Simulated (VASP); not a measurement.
These are PBEsol GGA, VASP's PBE PAW potentials (set 64) (plane waves; VASP) values and carry that method's errors. For the first row: Numerical set-up: 400 eV cut-off, 14×14×14 Γ-centred mesh, tetrahedra with Blöchl corrections, potentials Y_sv Si.

```
system                                                       energy (eV/atom)
-----------------------------------------------------------  ----------------
YSi2 (relaxed from the MoSi2 structure, space group I4/mmm)           -6.5151
Y (hcp)                                                               -6.8193
Si (diamond)                                                          -5.7459
```

The references are the elements' solids at the same level; no temperature or zero-point terms are added.

Task: What is the formation energy per atom of YSi2 in this hypothetical I4/mmm structure (not the one the real compound takes)?

Result: The references average (1×(-6.8193) + 2×(-5.7459))/3 = -6.1037 eV, so the formation energy is -6.5151 − (-6.1037) = -0.411 eV/atom.
